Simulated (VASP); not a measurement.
# BaSbAu in VASP: further runs, part 2 of 2

VASP 6.6.1. Earlier steps stand in the parts before.

## (4) Single point, PBE

INCAR

```
ALGO = Fast ; EDIFF = 1E-7
ENCUT = 520 ; GGA = PE
ISIF = 2 ; ISMEAR = 0
LASPH = True ; LCHARG = False
LREAL = False ; LWAVE = False
NBANDS = 35 ; NELM = 60
PREC = Accurate ; SIGMA = 0.1
```

KPOINTS

```
k-points
0
Gamma
  3 2 2
```

POSCAR

```
BaSbAu
1.0
    4.7497120000      0.0000000000      0.0000000000
    0.0807340000      9.3359470000      0.0000000000
    0.0000000000      0.0000000000     11.2095090000
Ba Au Sb
2 2 2
Direct
    0.4477046673      0.0058311171      0.3230335066
    0.4381775768      0.5238153130      0.2892041034
    0.9616675765      0.2304601772      0.1770432585
    0.3615581779      0.7598011214      0.0609018647
    0.9011098321      0.7571260848      0.2075119437
    0.4445451029      0.2565559766      0.0697465875
```

Potentials or basis: VASP PAW PBE potentials, release 64 (Ba_sv, Au, Sb).

The run is started by

```bash
$ cat potpaw_PBE.64/Ba_sv/POTCAR potpaw_PBE.64/Au/POTCAR potpaw_PBE.64/Sb/POTCAR > POTCAR
$ mpirun -np 1 vasp_std > vasp.out
```

OUTCAR:

```text
EDIFF = 1E-7
   ENCUT = 520
   GGA = PE
   ISIF = 2
   ISMEAR = 0
   LASPH = True
   LREAL = False
   NELM = 60
   PREC = Accurate

 ion  position               nearest neighbor table
   1  0.448  0.006  0.323-   5 3.41   3 3.51   3 3.62   6 3.68   5 3.73   4 3.75   2 4.52
   2  0.438  0.524  0.289-   5 3.24   4 3.39   5 3.46   6 3.50   3 3.78   3 3.89   1 4.52
   3  0.962  0.230  0.177-   6 2.60   6 2.74   1 3.51   1 3.62   2 3.78   2 3.89
   4  0.362  0.760  0.061-   5 2.74   5 3.04   2 3.39   1 3.75
   5  0.901  0.757  0.208-   4 2.74   4 3.04   2 3.24   1 3.41   2 3.46   1 3.73
   6  0.445  0.257  0.070-   3 2.60   3 2.74   2 3.50   1 3.68

  LATTYP: Found a simple monoclinic cell.
 ALAT       =     4.7497120000
 B/A-ratio  =     2.3600397245
 C/A-ratio  =     1.9656551962
 COS(beta)  =    -0.0086473265

  Lattice vectors:

 A1 = (   4.7497120000,   0.0000000000,   0.0000000000)
 A2 = (   0.0000000000,   0.0000000000,  11.2095090000)
 A3 = (  -0.0807340000,  -9.3359470000,   0.0000000000)

Analysis of symmetry for initial positions (statically):
=====================================================================
 Subroutine PRICEL returns:
 Original cell was already a primitive cell.

 Routine SETGRP: Setting up the symmetry group for a
 simple monoclinic supercell.

 Subroutine GETGRP returns: Found  1 space group operations
 (whereof  1 operations were pure point group operations)
 out of a pool of  4 trial point group operations.

The static configuration has the point symmetry C_1 .

Analysis of symmetry for dynamics (positions and initial velocities):
=====================================================================
 Subroutine PRICEL returns:
 Original cell was already a primitive cell.

 Routine SETGRP: Setting up the symmetry group for a
 simple monoclinic supercell.

 Subroutine GETGRP returns: Found  1 space group operations
 (whereof  1 operations were pure point group operations)
 out of a pool of  4 trial point group operations.

The dynamic configuration has the point symmetry C_1 .

 Subroutine INISYM returns: Found  1 space group operations
 (whereof  1 operations are pure point group operations),
 and found     1 'primitive' translations

----------------------------------------------------------------------------------------

                                     Primitive cell

  volume of cell :     497.0639

  direct lattice vectors                    reciprocal lattice vectors
     4.749712000  0.000000000  0.000000000     0.210539081 -0.001820668  0.000000000
     0.080734000  9.335947000  0.000000000     0.000000000  0.107112862  0.000000000
     0.000000000  0.000000000 11.209509000     0.000000000  0.000000000  0.089209973

  length of vectors
     4.749712000  9.336296073 11.209509000     0.210546953  0.107112862  0.089209973

  position of ions in fractional coordinates (direct lattice)
     0.447704667  0.005831117  0.323033507
     0.438177577  0.523815313  0.289204103
     0.961667576  0.230460177  0.177043258
     0.361558178  0.759801121  0.060901865
     0.901109832  0.757126085  0.207511944
     0.444545103  0.256555977  0.069746587

  ion indices of the primitive-cell ions
[... 36 lines left out ...]
  0.000000  0.000000  0.000000      1.000000
  0.333333  0.000000  0.000000      2.000000
  0.000000  0.500000  0.000000      1.000000
  0.333333  0.500000  0.000000      2.000000
  0.000000  0.000000  0.500000      1.000000
  0.333333  0.000000  0.500000      2.000000
  0.000000  0.500000  0.500000      1.000000
  0.333333  0.500000  0.500000      2.000000
   k-points           NKPTS =      8   k-points in BZ     NKDIM =      8   number of bands    NBANDS=     35
   number of dos      NEDOS =    301   number of ions     NIONS =      6
   total plane-waves  NPLWV = 211680
   dimension x,y,z NGX =    36 NGY =   70 NGZ =   84
   dimension x,y,z NGXF=    72 NGYF=  140 NGZF=  168
   ions per type =               2   2   2
   NGX,Y,Z   is equivalent  to a cutoff of  12.60, 12.46, 12.46 a.u.
   NGXF,Y,Z  is equivalent  to a cutoff of  25.20, 24.93, 24.92 a.u.
 SYSTEM =  unknown system
   PREC   = accura    normal or accurate (medium, high low for compatibility)
   ISTART =      0    job   : 0-new  1-cont  2-samecut
   ICHARG =      2    charge: 1-file 2-atom 10-const
   ISPIN  =      1    spin polarized calculation?
   LNONCOLLINEAR =      F non collinear calculations
   LSORBIT =      F    spin-orbit coupling
   LASPH  =      T    aspherical Exc in radial PAW
   ENCUT  =  520.0 eV  38.22 Ry    6.18 a.u.   8.83 17.36 20.84*2*pi/ulx,y,z
   NELM   =     60;   NELMIN=  2; NELMDL= -5     # of ELM steps
   EDIFF  = 0.1E-06   stopping-criterion for ELM
   LREAL  =      F    real-space projection
   EDIFFG = 0.1E-05   stopping-criterion for IOM
   NSW    =      0    number of steps for IOM
   IBRION =     -1    ionic relax: 0-MD 1-quasi-New 2-CG
   NFREE  =      0    steps in history (QN), initial steepest desc. (CG)
   ISIF   =      2    stress and relaxation
   ISYM   =      2    0-nonsym 1-usesym 2-fastsym
   POTIM  = 0.5000    time-step for ionic-motion
   TEBEG  =    0.0;   TEEND  =   0.0 temperature during run
   PSTRESS=    0.0 pullay stress
   NELECT =      52.0000    total number of electrons
   NUPDOWN=      -1.0000    fix difference up-down
   EMIN   =  10.00;   EMAX   =-10.00  energy-range for DOS
   EFERMI =   0.00;   METHOD = LEGACY
   ISMEAR =     0;   SIGMA  =   0.10  broadening in eV -4-tet -1-fermi 0-gaus
   EFERMI_NEDOS =   21; number of points for ismear=-14 and -15
   IALGO  =     68    algorithm
   IMIX   =      4    mixing-type and parameters
     AMIX     =   0.40;   BMIX     =  1.00
     AMIX_MAG =   1.60;   BMIX_MAG =  1.00
  volume/ion in A,a.u.               =      82.84       559.06
  Fermi-wavevector in a.u.,A,eV,Ry     =   0.771386  1.457709  8.095965  0.595037
  Thomas-Fermi vector in A             =   1.872793
   LORBIT       =      0    0 simple, 1 ext, 2 COOP (PROOUT), +10 PAW based schemes
   GGA     = PE    functional components
   LHFCALC =     F    Hartree Fock is set to
   AEXX    =    0.0000 exact exchange contribution
   IVDW    =     0    specifies the selected vdW correction
   LEPSILON=     F    determine dielectric tensor
   LRPA    =     F    only Hartree local field effects (RPA)
 non-spin polarized calculation
 RMM-DIIS sequential band-by-band and
 Gauss-broadening in eV      SIGMA  =   0.10
  energy-cutoff  :      520.00
  volume of cell :      497.06
 maximum number of plane-waves:     13428
 NGX is ok and might be reduce to    36
   NGX = 17   NGY = 35   NGZ = 41

 number of electron      52.0000003 magnetization

 Free energy of the ion-electron system (eV)
  ---------------------------------------------------
  ext. energy  EPLUGINS =         0.00000000
  ---------------------------------------------------
  free energy    TOTEN  =       -19.03251160 eV

  energy without entropy =      -19.01136143  energy(sigma->0) =      -19.02193651

 E-fermi :   0.1593     XC(G=0):  -4.9575

 val. band max:        0.1319743598   @ k =   0.0000   0.0000   0.0000
 cond. band min:       0.2132639490   @ k =   0.0000   0.0000   0.5000
 fundamental gap:      0.0812895892
 Fermi energy:         0.1593054788

 k-point     1 :       0.0000    0.0000    0.0000
  band No.  band energies     occupation
      1     -28.9606      2.00000
      2     -28.4887      2.00000
      3     -14.2471      2.00000
      4     -14.1616      2.00000
      5     -14.0560      2.00000
      6     -13.8368      2.00000
[... 293 lines left out ...]
     34       2.2175      0.00000
     35       2.4686      0.00000

------------------------ aborting loop because EDIFF is reached ----------------------------------------

  FORCE on cell =-STRESS in cart. coord.  units (eV):
  Direction    XX          YY          ZZ          XY          YZ          ZX
  --------------------------------------------------------------------------------------
  -------------------------------------------------------------------------------------
  Total        0.3002232      0.2499829     -5.6013860      0.4303409     -0.3814822     -1.4481691
  in kB        0.9677040      0.8057654    -18.0548482      1.3871101     -1.2296249     -4.6678579
  external PRESSURE =      -5.4271263 kB  Pullay stress =       0.0000000 kB

 VOLUME and BASIS-vectors are now :
 -----------------------------------------------------------------------------
  energy-cutoff  :      520.00
  volume of cell :      497.06
      direct lattice vectors                 reciprocal lattice vectors
     4.749712000  0.000000000  0.000000000     0.210539081 -0.001820668  0.000000000
     0.080734000  9.335947000  0.000000000     0.000000000  0.107112862  0.000000000
     0.000000000  0.000000000 11.209509000     0.000000000  0.000000000  0.089209973

 POSITION                                       TOTAL-FORCE (eV/Angst)
 -----------------------------------------------------------------------------------
      2.12694      0.05444      3.62105        -0.166446      0.136288     -1.075384
      2.12351      4.89031      3.24184        -0.291638     -0.612578     -0.513543
      4.58625      2.15156      1.98457        -0.619615      0.103297      0.158709
      1.77864      7.09346      0.68268         0.159167      0.112320      1.225863
      4.34114      7.06849      2.32611         0.325519      0.408087     -0.533695
      2.13217      2.39519      0.78183         0.593012     -0.147413      0.738051
 -----------------------------------------------------------------------------------
    total drift:                               -0.000170     -0.000344     -0.000901

  FREE ENERGIE OF THE ION-ELECTRON SYSTEM (eV)
  ---------------------------------------------------
  free  energy   TOTEN  =       -19.0325115998 eV

  energy  without entropy=      -19.0113614285  energy(sigma->0) =      -19.02193651
```

It took 3.2 min on 1 thread of Intel Xeon 6975P-C (Granite Rapids), shared host; peak memory 0.55 GiB.

Results:

```
Free energy            : -19.0325 eV
Largest force          : 1.241 eV/Å
Band gap on the k mesh : none (metal or under the smearing width)
```

Forces on the atoms (eV/Å):
```
Ba  -0.166  0.136 -1.075
Ba  -0.292 -0.613 -0.514
Au  -0.620  0.103  0.159
Au   0.159  0.112  1.226
Sb   0.326  0.408 -0.534
Sb   0.593 -0.147  0.738
```

Caveat: the k mesh is coarse (spacing up to 0.44 Å⁻¹), so the values aren't converged. Spin-orbit coupling is left out, which matters for the levels of Au, Ba, Sb.
